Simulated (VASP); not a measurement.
# Nb3Ru (Fm-3m) in VASP: a series of runs

Nb3Ru is run at these levels: PBEsol; tasks: single point, relaxation of cell and atoms.

Program: VASP 6.6.1. These are calculated values, not measurements. Logs are shortened: lines on timing, memory, paths and dates and some standing lists are left out, and cuts for length are marked.

### Step 1. The cell of the first run

Symmetry: Fm-3m, No. 225, cubic system. The conventional cell has a = 6.384 Å, b = 6.384 Å, c = 6.384 Å, α = 90.00°, β = 90.00°, γ = 90.00°. Within 3.6 Å of Ru (site symmetry m-3m) lie 14 Nb at 2.76 to 3.19 Å. Within 3.6 Å of Nb (site symmetry m-3m) lie 8 Nb at 2.76 Å and 6 Ru at 3.19 Å. Nb (site symmetry -43m) has 4 Ru at 2.76 Å and 10 Nb at 2.76 to 3.19 Å within 3.6 Å.

### Step 2. Single point, PBEsol

File INCAR:

```
PREC = Accurate
ENCUT = 500
EDIFF = 1E-6
ISMEAR = -1
SIGMA = 0.1
LREAL = False
LASPH = True
NELM = 120
ALGO = Normal
ISIF = 2
LWAVE = False
LCHARG = False
GGA = PS
NBANDS = 34
GGA_COMPAT = False
```

File KPOINTS:

```
regular mesh
0
Gamma
  6 6 6
```

File POSCAR:

```
Nb3Ru
1.0
    0.0000000000      3.1918730299      3.1918730299
    3.1918730299      0.0000000000      3.1918730299
    3.1918730299      3.1918730299      0.0000000000
Ru Nb
1 3
Direct
    0.0000000000      0.0000000000      0.0000000000
    0.5000000000      0.5000000000      0.5000000000
    0.2500000000      0.2500000000      0.2500000000
    0.7500000000      0.7500000000      0.7500000000
```

Potentials or basis: VASP PAW PBE potentials, release 64 (Ru_pv, Nb_sv).

On the command line:

```bash
$ cat potpaw_PBE.64/Ru_pv/POTCAR potpaw_PBE.64/Nb_sv/POTCAR > POTCAR
$ mpirun -np 1 vasp_std > vasp.out
```

OUTCAR:

```text
PREC = Accurate
   ENCUT = 500
   EDIFF = 1E-6
   ISMEAR = -1
   LREAL = False
   LASPH = True
   NELM = 120
   ISIF = 2
   GGA = PS

 ion  position               nearest neighbor table
   1  0.000  0.000  0.000-   4 2.76   4 2.76   4 2.76   3 2.76   4 2.76   3 2.76   3 2.76   3 2.76
                             2 3.19   2 3.19   2 3.19   2 3.19   2 3.19   2 3.19
   2  0.500  0.500  0.500-   3 2.76   3 2.76   3 2.76   3 2.76   4 2.76   4 2.76   4 2.76   4 2.76
                             1 3.19   1 3.19   1 3.19   1 3.19   1 3.19   1 3.19
   3  0.250  0.250  0.250-   1 2.76   1 2.76   1 2.76   1 2.76   2 2.76   2 2.76   2 2.76   2 2.76

   4  0.750  0.750  0.750-   2 2.76   2 2.76   2 2.76   1 2.76   2 2.76   1 2.76   1 2.76   1 2.76

  LATTYP: Found a face centered cubic cell.
 ALAT       =     6.3837460598

  Lattice vectors:

 A1 = (   0.0000000000,   3.1918730299,   3.1918730299)
 A2 = (   3.1918730299,   0.0000000000,   3.1918730299)
 A3 = (   3.1918730299,   3.1918730299,   0.0000000000)

Analysis of symmetry for initial positions (statically):
=====================================================================
 Subroutine PRICEL returns:
 Original cell was already a primitive cell.

 Routine SETGRP: Setting up the symmetry group for a
 face centered cubic supercell.

 Subroutine GETGRP returns: Found 48 space group operations
 (whereof 48 operations were pure point group operations)
 out of a pool of 48 trial point group operations.

The static configuration has the point symmetry O_h .

Analysis of symmetry for dynamics (positions and initial velocities):
=====================================================================
 Subroutine PRICEL returns:
 Original cell was already a primitive cell.

 Routine SETGRP: Setting up the symmetry group for a
 face centered cubic supercell.

 Subroutine GETGRP returns: Found 48 space group operations
 (whereof 48 operations were pure point group operations)
 out of a pool of 48 trial point group operations.

The dynamic configuration has the point symmetry O_h .

 Subroutine INISYM returns: Found 48 space group operations
 (whereof 48 operations are pure point group operations),
 and found     1 'primitive' translations

----------------------------------------------------------------------------------------

                                     Primitive cell

  volume of cell :      65.0379

  direct lattice vectors                    reciprocal lattice vectors
     0.000000000  3.191873030  3.191873030    -0.156647835  0.156647835  0.156647835
     3.191873030  0.000000000  3.191873030     0.156647835 -0.156647835  0.156647835
     3.191873030  3.191873030  0.000000000     0.156647835  0.156647835 -0.156647835

  length of vectors
     4.513990128  4.513990128  4.513990128     0.271322009  0.271322009  0.271322009

  position of ions in fractional coordinates (direct lattice)
     0.000000000  0.000000000  0.000000000
     0.500000000  0.500000000  0.500000000
     0.250000000  0.250000000  0.250000000
     0.750000000  0.750000000  0.750000000

  ion indices of the primitive-cell ions
   primitive index   ion index
                 1           1
                 2           2
                 3           3
                 4           4

----------------------------------------------------------------------------------------

 KPOINTS: regular mesh

Automatic generation of k-mesh.
 Grid dimensions read from file:
 generate k-points for:    6    6    6

 Generating k-lattice:

  Cartesian coordinates                     Fractional coordinates (reciprocal lattice)
    -0.026107973  0.026107973  0.026107973     0.166666667  0.000000000  0.000000000
     0.026107973 -0.026107973  0.026107973     0.000000000  0.166666667  0.000000000
     0.026107973  0.026107973 -0.026107973     0.000000000  0.000000000  0.166666667

  Length of vectors
     0.045220335  0.045220335  0.045220335

  Shift w.r.t. Gamma in fractional coordinates (k-lattice)
     0.000000000  0.000000000  0.000000000

 Subroutine IBZKPT returns following result:
 ===========================================

 Found     16 irreducible k-points:

 Following reciprocal coordinates:
            Coordinates               Weight
  0.000000  0.000000  0.000000      1.000000
  0.166667  0.000000  0.000000      8.000000
  0.333333  0.000000  0.000000      8.000000
  0.500000  0.000000  0.000000      4.000000
  0.166667  0.166667  0.000000      6.000000
  0.333333  0.166667  0.000000     24.000000
[... 8 lines left out ...]
 -0.333333  0.333333  0.166667     24.000000
 -0.333333  0.500000  0.166667     12.000000
   k-points           NKPTS =     16   k-points in BZ     NKDIM =     16   number of bands    NBANDS=     34
   number of dos      NEDOS =    301   number of ions     NIONS =      4
   total plane-waves  NPLWV =  46656
   dimension x,y,z NGX =    36 NGY =   36 NGZ =   36
   dimension x,y,z NGXF=    72 NGYF=   72 NGZF=   72
   ions per type =               1   3
   NGX,Y,Z   is equivalent  to a cutoff of  13.26, 13.26, 13.26 a.u.
   NGXF,Y,Z  is equivalent  to a cutoff of  26.52, 26.52, 26.52 a.u.
 SYSTEM =  unknown system
   PREC   = accura    normal or accurate (medium, high low for compatibility)
   ISTART =      0    job   : 0-new  1-cont  2-samecut
   ICHARG =      2    charge: 1-file 2-atom 10-const
   ISPIN  =      1    spin polarized calculation?
   LNONCOLLINEAR =      F non collinear calculations
   LSORBIT =      F    spin-orbit coupling
   LASPH  =      T    aspherical Exc in radial PAW
   ENCUT  =  500.0 eV  36.75 Ry    6.06 a.u.   8.23  8.23  8.23*2*pi/ulx,y,z
   NELM   =    120;   NELMIN=  2; NELMDL= -5     # of ELM steps
   EDIFF  = 0.1E-05   stopping-criterion for ELM
   LREAL  =      F    real-space projection
   EDIFFG = 0.1E-04   stopping-criterion for IOM
   NSW    =      0    number of steps for IOM
   IBRION =     -1    ionic relax: 0-MD 1-quasi-New 2-CG
   NFREE  =      0    steps in history (QN), initial steepest desc. (CG)
   ISIF   =      2    stress and relaxation
   ISYM   =      2    0-nonsym 1-usesym 2-fastsym
   POTIM  = 0.5000    time-step for ionic-motion
   TEBEG  =    0.0;   TEEND  =   0.0 temperature during run
   PSTRESS=    0.0 pullay stress
   NELECT =      53.0000    total number of electrons
   NUPDOWN=      -1.0000    fix difference up-down
   EMIN   =  10.00;   EMAX   =-10.00  energy-range for DOS
   EFERMI =   0.00;   METHOD = LEGACY
   ISMEAR =    -1;   SIGMA  =   0.10  broadening in eV -4-tet -1-fermi 0-gaus
   EFERMI_NEDOS =   21; number of points for ismear=-14 and -15
   IALGO  =     38    algorithm
   IMIX   =      4    mixing-type and parameters
     AMIX     =   0.40;   BMIX     =  1.00
     AMIX_MAG =   1.60;   BMIX_MAG =  1.00
  volume/ion in A,a.u.               =      16.26       109.72
  Fermi-wavevector in a.u.,A,eV,Ry     =   1.529130  2.889637 31.813683  2.338240
  Thomas-Fermi vector in A             =   2.636794
   LORBIT       =      0    0 simple, 1 ext, 2 COOP (PROOUT), +10 PAW based schemes
   GGA     = PS    functional components
   LHFCALC =     F    Hartree Fock is set to
   AEXX    =    0.0000 exact exchange contribution
   IVDW    =     0    specifies the selected vdW correction
   LEPSILON=     F    determine dielectric tensor
   LRPA    =     F    only Hartree local field effects (RPA)
 non-spin polarized calculation
  energy-cutoff  :      500.00
  volume of cell :       65.04
 maximum number of plane-waves:      1676
 NGX is ok and might be reduce to    36
   NGX = 17   NGY = 17   NGZ = 17

 number of electron      52.9999999 magnetization

 Free energy of the ion-electron system (eV)
  ---------------------------------------------------
  ext. energy  EPLUGINS =         0.00000000
  ---------------------------------------------------
  free energy    TOTEN  =       -43.89961312 eV

  energy without entropy =      -43.83104498  energy(sigma->0) =      -43.86532905

 E-fermi :  12.1202     XC(G=0): -13.1854

 val. band max:       12.1197148157   @ k =   0.3333   0.3333   0.0000
 cond. band min:      12.3751798863   @ k =  -0.1667   0.1667   0.0000
 fundamental gap:      0.2554650706
 Fermi energy:        12.1201579878

 k-point     1 :       0.0000    0.0000    0.0000
  band No.  band energies     occupation
      1     -42.4896      2.00000
      2     -42.3265      2.00000
      3     -41.7768      2.00000
      4     -30.5353      2.00000
      5     -30.5353      2.00000
      6     -30.5353      2.00000
[... 26 lines left out ...]
     33      16.2545      0.00000
     34      16.9244      0.00000

 k-point     2 :       0.1667    0.0000    0.0000
  band No.  band energies     occupation
      1     -42.4723      2.00000
      2     -42.3326      2.00000
      3     -41.7896      2.00000
      4     -30.5357      2.00000
      5     -30.5357      2.00000
      6     -30.5343      2.00000
[... 26 lines left out ...]
     33      15.8764      0.00000
     34      15.8771      0.00000

 k-point     3 :       0.3333    0.0000    0.0000
  band No.  band energies     occupation
      1     -42.4304      2.00000
      2     -42.3502      2.00000
      3     -41.8171      2.00000
      4     -30.5364      2.00000
      5     -30.5364      2.00000
      6     -30.5322      2.00000
[... 26 lines left out ...]
     33      15.6246      0.00000
     34      15.6282      0.00000

 k-point     4 :       0.5000    0.0000    0.0000
  band No.  band energies     occupation
      1     -42.3950      2.00000
      2     -42.3725      2.00000
      3     -41.8319      2.00000
      4     -30.5368      2.00000
      5     -30.5368      2.00000
      6     -30.5311      2.00000
[... 26 lines left out ...]
     33      15.5112      0.00000
     34      15.6673      0.00000

 k-point     5 :       0.1667    0.1667    0.0000
  band No.  band energies     occupation
      1     -42.4669      2.00000
      2     -42.3340      2.00000
      3     -41.7941      2.00000
      4     -30.5362      2.00000
      5     -30.5362      2.00000
      6     -30.5332      2.00000
[... 325 lines left out ...]
 k-point    14 :       0.5000    0.3333    0.1667
  band No.  band energies     occupation
      1     -42.4046      2.00000
      2     -42.3571      2.00000
      3     -41.8381      2.00000
      4     -30.5376      2.00000
      5     -30.5362      2.00000
      6     -30.5315      2.00000
[... 26 lines left out ...]
     33      15.2148      0.00000
     34      15.8686      0.00000

 k-point    15 :      -0.3333    0.3333    0.1667
  band No.  band energies     occupation
      1     -42.3788      2.00000
      2     -42.3729      2.00000
      3     -41.8492      2.00000
      4     -30.5380      2.00000
      5     -30.5342      2.00000
      6     -30.5329      2.00000
[... 26 lines left out ...]
     33      15.5099      0.00000
     34      15.8393      0.00000

 k-point    16 :      -0.3333    0.5000    0.1667
  band No.  band energies     occupation
      1     -42.3814      2.00000
      2     -42.3648      2.00000
      3     -41.8552      2.00000
      4     -30.5387      2.00000
      5     -30.5362      2.00000
      6     -30.5306      2.00000
[... 26 lines left out ...]
     33      15.4781      0.00000
     34      15.8196      0.00000

------------------------ aborting loop because EDIFF is reached ----------------------------------------

  FORCE on cell =-STRESS in cart. coord.  units (eV):
  Direction    XX          YY          ZZ          XY          YZ          ZX
  --------------------------------------------------------------------------------------
  -------------------------------------------------------------------------------------
  Total       -0.1531161     -0.1531161     -0.1531161      0.0000000      0.0000000      0.0000000
  in kB       -3.7719384     -3.7719384     -3.7719384      0.0000000      0.0000000      0.0000000
  external PRESSURE =      -3.7719384 kB  Pullay stress =       0.0000000 kB

 VOLUME and BASIS-vectors are now :
 -----------------------------------------------------------------------------
  energy-cutoff  :      500.00
  volume of cell :       65.04
      direct lattice vectors                 reciprocal lattice vectors
     0.000000000  3.191873030  3.191873030    -0.156647835  0.156647835  0.156647835
     3.191873030  0.000000000  3.191873030     0.156647835 -0.156647835  0.156647835
     3.191873030  3.191873030  0.000000000     0.156647835  0.156647835 -0.156647835

 POSITION                                       TOTAL-FORCE (eV/Angst)
 -----------------------------------------------------------------------------------
      0.00000      0.00000      0.00000        -0.000000      0.000000      0.000000
      3.19187      3.19187      3.19187        -0.000000      0.000000      0.000000
      1.59594      1.59594      1.59594         0.000000     -0.000000     -0.000000
      4.78781      4.78781      4.78781        -0.000000     -0.000000      0.000000
 -----------------------------------------------------------------------------------
    total drift:                                0.000000      0.000000      0.000000

  FREE ENERGIE OF THE ION-ELECTRON SYSTEM (eV)
  ---------------------------------------------------
  free  energy   TOTEN  =       -43.8996131219 eV

  energy  without entropy=      -43.8310449762  energy(sigma->0) =      -43.86532905
```

Wall time 72 s (1 thread of Intel Xeon Platinum 8175M at 2.50GHz (Skylake/Cascade Lake), shared host); peak memory 0.21 GiB.

What came out:

- Free energy: -43.8996 eV
- Pressure: -0.4 GPa
- Band gap on the k mesh: zero (an odd number of electrons rules out a gap without spin polarisation)

Levels at points of the mesh, in eV from the Fermi level:
```tsv
k point	band 23	band 24	band 25	band 26	band 27	band 28	band 29	band 30	band 31	band 32
(0.00, 0.00, 0.00)	-1.83	-1.83	-0.39	-0.39	-0.39	0.93	0.93	3.79	3.79	4.13
(0.50, 0.00, 0.00)	-2.31	-2.31	-1.72	-1.63	-1.63	1.52	1.52	2.36	2.36	3.18
(0.50, 0.50, 0.00)	-1.69	-0.36	-0.36	0.34	0.50	0.50	1.32	2.16	2.16	2.39
```

Caveat: the PAW data sets were made with another functional, which shifts forces and pressure a little.

### Step 3. Relaxation of cell and atoms, PBEsol

This run uses another cell than the first one, of 16.85 Å³/atom.

File INCAR:

```
  PREC = Accurate
  ENCUT = 500
  EDIFF = 1E-7
  ISMEAR = -1
  SIGMA = 0.1
  LREAL = F
  LASPH = T
  NELM = 120
  ALGO = Normal
  ISIF = 3
  LWAVE = F
  LCHARG = F
  GGA = PS
  IBRION = 2
  NSW = 50
  EDIFFG = -0.03
  GGA_COMPAT = F
  NELMIN = 4
```

File KPOINTS:

```
Automatic mesh
0
Gamma
  6 6 6
```

File POSCAR:

```
Nb3Ru
1.0
    0.0000000000      3.2300000000      3.2300000000
    3.2300000000      0.0000000000      3.2300000000
    3.2300000000      3.2300000000      0.0000000000
Ru Nb
1 3
Direct
    0.0000000000      0.0000000000      0.0000000000
    0.5000000000      0.5000000000      0.5000000000
    0.2500000000      0.2500000000      0.2500000000
    0.7500000000      0.7500000000      0.7500000000
```

Potentials or basis: VASP PAW PBE potentials, release 64 (Ru_pv, Nb_sv).

On the command line:

```bash
$ cat potpaw_PBE.64/Ru_pv/POTCAR potpaw_PBE.64/Nb_sv/POTCAR > POTCAR
$ mpirun -np 1 vasp_std > vasp.out
```

Wall time 3.6 min (1 thread of Intel Xeon Platinum 8175M at 2.50GHz (Skylake/Cascade Lake), shared host); peak memory 0.22 GiB.

Results (log left out):

```yaml
Free_energy: -43.9021 eV
Relaxed_volume: 16.25 Å³/atom
Relaxed_cell: a = 4.513 Å, b = 4.513 Å, c = 4.513 Å, α = 60.00°, β = 60.00°, γ = 60.00°
Space_group_after_relaxing_to_0.1_Å: Fm-3m (No. 225)
Energy_gained_by_relaxing: 15.3 meV/atom
Ionic_steps: 3
Pressure_after_relaxing: -0.3 GPa
Band_gap_on_the_k_mesh: zero (an odd number of electrons rules out a gap without spin polarisation)
```

The path:
```
step  energy change (eV)  largest force (eV/Å)  pressure (GPa)  volume (Å³)
   1              0.0000                0.0000           -7.74        67.40
   2              0.2735                0.0000           22.21        59.76
   3             -0.0612                0.0000           -0.25        65.02
```

Final structure:
```
Ru Nb
1.0
     0.00000    3.19150    3.19150
     3.19150    0.00000    3.19150
     3.19150    3.19150    0.00000
Ru Nb
1 3
Direct
  0.00000 0.00000 0.00000
  0.50000 0.50000 0.50000
  0.25000 0.25000 0.25000
  0.75000 0.75000 0.75000
```

Levels at points of the mesh, in eV from the Fermi level:
```
           k point  band 24  band 25  band 26  band 27  band 28  band 29  band 30  band 31
(0.00, 0.00, 0.00)    -1.83    -0.39    -0.39    -0.39     0.93     0.93     3.79     3.79
(0.50, 0.00, 0.00)    -2.31    -1.72    -1.63    -1.63     1.52     1.52     2.36     2.36
(0.50, 0.50, 0.00)    -0.36    -0.36     0.34     0.50     0.50     1.32     2.16     2.16
```

Caveat: the PAW data sets were made with another functional, which shifts forces and pressure a little.
